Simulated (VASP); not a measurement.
OSZICAR of a VASP run on Pt:

### OSZICAR
```
       N       E                     dE             d eps       ncg     rms          rms(c)
DAV:   1    -0.690151542170E+02   -0.69015E+02   -0.71099E-03  3760   0.373E-01    0.498E-01
DAV:   2    -0.690868287095E+02   -0.71674E-01   -0.32440E-01  3912   0.257E+00    0.297E+00
DAV:   3    -0.690127915821E+02    0.74037E-01   -0.20376E-01  4280   0.215E+00    0.132E-01
DAV:   4    -0.690129940346E+02   -0.20245E-03   -0.24466E-03  3328   0.187E-01    0.547E-02
DAV:   5    -0.690129943599E+02   -0.32533E-06   -0.88174E-05  3888   0.399E-02    0.188E-02
DAV:   6    -0.690129952257E+02   -0.86581E-06   -0.40110E-06  2728   0.865E-03
   1 F= -.69012995E+02 E0= -.69011526E+02  d E =-.440847E-02
```

Problem. Which electronic solver shows in the log?

Solution. It is blocked Davidson (ALGO = Normal, or the opening steps of other solvers). The INCAR had ALGO = Normal.

Problem. Can the final energy be trusted as converged?

Solution. The calculation finished and met its thresholds. It stopped with EDIFF = 1E-6, NELM = 100 (PBE GGA, plane waves, VASP's PBE PAW potentials (set 64)). This holds for the electronic steps only: it is a single-point run at fixed ions, and the largest force left on an atom is 0.035 eV/Å.

The cell is a thin slab with vacuum, built from Pt (fcc): (210) face.
